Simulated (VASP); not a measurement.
Records of electronic-structure calculations.

```cif
data_ti2cf2
_symmetry_space_group_name_H-M 'P 1'
_symmetry_Int_Tables_number 1
_cell_length_a 3.0327
_cell_length_b 3.0327
_cell_length_c 22.2755
_cell_angle_alpha 90.000
_cell_angle_beta 90.000
_cell_angle_gamma 120.000
_cell_volume 177.43
loop_
_atom_site_label
_atom_site_type_symbol
_atom_site_fract_x
_atom_site_fract_y
_atom_site_fract_z
_atom_site_occupancy
F1 F 0.33333 0.66667 0.39238 1
F2 F 0.66667 0.33333 0.60762 1
Ti3 Ti 0.66667 0.33333 0.44845 1
Ti4 Ti 0.33333 0.66667 0.55155 1
C5 C 0.00000 0.00000 0.50000 1
_calc_subject 'Ti2CF2 MXene monolayer in VASP'
_calc_method 'PBE with D3(BJ), no spin polarisation; plane waves and PAW (F, Ti, C) (and 1 further level or step)'
_calc_program 'VASP 6.6.1'
_calc_settings_of_one_run 'PAW datasets (F, Ti, C), PAW release PBE 64, 12×12×1 k-mesh, ENCUT 520 eV, ISMEAR -1, SIGMA 0.05 eV'
_calc_notes 'Values taken over the cell’s volume include its vacuum.'
_calc_work_function_of_the_slab '4.97 eV'
_calc_polarisability_per_area_of_the_slab_or_monolayer '0.400 Å'
```

Wall times in the study that this comes from, which may hold more runs than are used here (VASP, PBE+D3(BJ), Ti2CF2, 5 atoms, k-mesh 12×12×1, cutoff 520 eV), all on 2 MPI ranks of Intel Xeon 6975P-C (Granite Rapids), shared host:

| run | runs | wall time |
| --- | --- | --- |
| cell relaxation | 1 | 1.8 min |
| SCF and DOS | 1 | 26 s |
| SCF | 3 | 24 to 32 s each |

[Lines on the potential files, build, host, timing and source positions are cut from VASP's logs without a mark.]

[Logs are printed without paths, hosts, clocks, repeated set-up lines and the standing remarks that a program may print on its own settings, such as how far it seeks lower states.]

[Hosts, paths, dates, database ids (printed as entryN), source tags and the programs' standing remarks are cut or masked in the printed files.]

[In band tables of VASP the shares of atoms and orbitals are scaled to a sum of 1 inside the atoms' spheres.]

[Runs that stopped without an error message from VASP are left out.]
